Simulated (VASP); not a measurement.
Consider the following.

```
AlNi
1.0
    1.34895     0.77882     3.86234
   -1.34895     0.77882     3.86234
    0.00000    -1.55763     3.86234
Al Ni
1 1
Direct
  0.00000   0.00000   0.00000
  0.50000   0.50000   0.50000
```

Method: PBEsol GGA with spin-orbit coupling, VASP's PBE PAW potentials (set 64) (plane waves; VASP 6.6.1). Numerical set-up: 400 eV cut-off, 14×14×14 Γ-centred mesh, Gaussian smearing of 0.050 eV, potentials Al Ni.

Task: The job: AlNi (relaxed from the CuPt structure, space group R-3m), 2 atoms, PBEsol+SOC, static run, 400 eV, 14×14×14 Γ-centred mesh. Roughly how much core time does it take on a busy server core?

Result: About 10 core-minutes (one run on a shared machine, a rough figure). It had 288 irreducible k-points, 20 bands, up to 926 plane waves and 15 electronic steps.

The structure was generated: AlNi was put into the CuPt type (R-3m), which need not be its known phase. It was relaxed first, which changed the volume by -8 %.
